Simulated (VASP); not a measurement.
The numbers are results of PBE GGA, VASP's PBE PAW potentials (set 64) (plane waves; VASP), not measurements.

VASP ran on this input.

**KPOINTS**
```
Automatic mesh
0
Gamma
8 8 8
0 0 0
```

POSCAR:
```
CsCl
1
    4.1200000000     0.0000000000     0.0000000000
    0.0000000000     4.1200000000     0.0000000000
    0.0000000000     0.0000000000     4.1200000000
Cs Cl
1 1
Direct
  0.0000000000   0.0000000000   0.0000000000
  0.5000000000   0.5000000000   0.5000000000
```

**INCAR**
```
! general
SYSTEM    =  CsCl
PREC      =  Accurate
ENCUT     =  300   ! plane-wave cut-off (eV)
LREAL     =  .FALSE.   ! projection in real space or not
LASPH     =  .TRUE.

! electronic loop
EDIFF     =  1E-8   ! SCF stop (eV)
NELM      =  100   ! most electronic steps
ALGO      =  Normal   ! blocked Davidson
LMAXMIX   =  4   ! l cut-off of mixed one-centre charges

! smearing
ISMEAR    =  -1   ! Fermi-Dirac
SIGMA     =  0.05

! functional
GGA       =  PE

! ions
IBRION    =  8   ! DFPT with symmetry
NSW       =  1   ! most ionic steps
ISIF      =  2   ! forces and stress, cell fixed

! output
LWAVE     =  .FALSE.
LCHARG    =  .FALSE.

! other
LEPSILON  =  .TRUE.
```

POTCAR, in this order: Cs_sv Cl (PBE.64 set). Program: vasp_std.

At this cut-off the stress carries a Pulay error, which pulls relaxed volumes low. Unless said otherwise, spin-orbit coupling is left out, though it shifts the bands of the heavy elements here.

Predict the energy per atom (σ→0), band gap (on the k-mesh).

energy per atom (σ→0): -3.263 eV/atom
band gap (on the k-mesh): 5.27 eV

### OSZICAR
```
...
RMM:   7    -0.198521144404E+00    0.10135E-04   -0.76268E-08  3003   0.170E-03    0.441E-04
RMM:   8    -0.198522947899E+00   -0.18035E-05   -0.18483E-08  2976   0.857E-04    0.977E-05
RMM:   9    -0.198524262900E+00   -0.13150E-05   -0.63150E-09  3061   0.281E-04    0.375E-05
RMM:  10    -0.198523490203E+00    0.77270E-06   -0.25056E-09  3216   0.114E-04    0.110E-05
RMM:  11    -0.198523470702E+00    0.19500E-07   -0.66378E-08  3325   0.672E-05    0.240E-06
RMM:  12    -0.198523460656E+00    0.10046E-07   -0.44300E-08  3037   0.585E-05    0.853E-07
RMM:  13    -0.198523465260E+00   -0.46043E-08   -0.24185E-08  2691   0.552E-05    0.388E-07
 Linear response finished
```

The structure is a typed CsCl crystal (Pm-3m). The cell was not relaxed at this level. The run is one of a series of settings (EDIFF = 1E-8, IBRION = 8, LEPSILON = .TRUE., NSW = 1 against the base run), some of them coarse on purpose.
